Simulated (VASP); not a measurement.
MgCdTe2 (space group R3m, a model ordering of the zincblende alloy with alternating Mg and Cd layers): the formation energy from VASP (plane waves, PAW) at several levels of theory. The references are the elements' solids at the same level; no temperature or zero-point terms are added.    Spin-orbit coupling is left out, which shifts such energies slightly, mostly through tellurium.

```csv
level,formation energy (eV/atom)
LDA,-0.605
PBEsol,-0.599
```

The cell of the LDA run:

```cif
data_Cd3Mg3Te6
_chemical_formula_sum 'Mg3 Cd3 Te6'
_space_group_name_H-M_alt 'R3m :H'
_space_group_IT_number 160
_space_group_name_Hall 'R 3 -2"'
_cell_length_a 4.52259
_cell_length_b 4.52259
_cell_length_c 22.02156
_cell_angle_alpha 90.000
_cell_angle_beta 90.000
_cell_angle_gamma 120.000
loop_
_atom_site_label
_atom_site_type_symbol
_atom_site_symmetry_multiplicity
_atom_site_Wyckoff_symbol
_atom_site_fract_x
_atom_site_fract_y
_atom_site_fract_z
_atom_site_occupancy
Mg1 Mg 3 a 0.00000 0.00000 0.49909 1
Cd1 Cd 3 a 0.00000 0.00000 0.00045 1
Te1 Te 3 a 0.00000 0.00000 0.12644 1
Te2 Te 3 a 0.00000 0.00000 0.62403 1
```
(The calculation used a cell of 4 atoms; values per cell refer to that cell.)

Only levels that ran to the end are used. Left out are those held back, those with too coarse a band path, GW runs whose mesh misses a band edge, hybrids' fits of cells that aren't cubic and levels without matching references; a question may draw on a part of the rest.
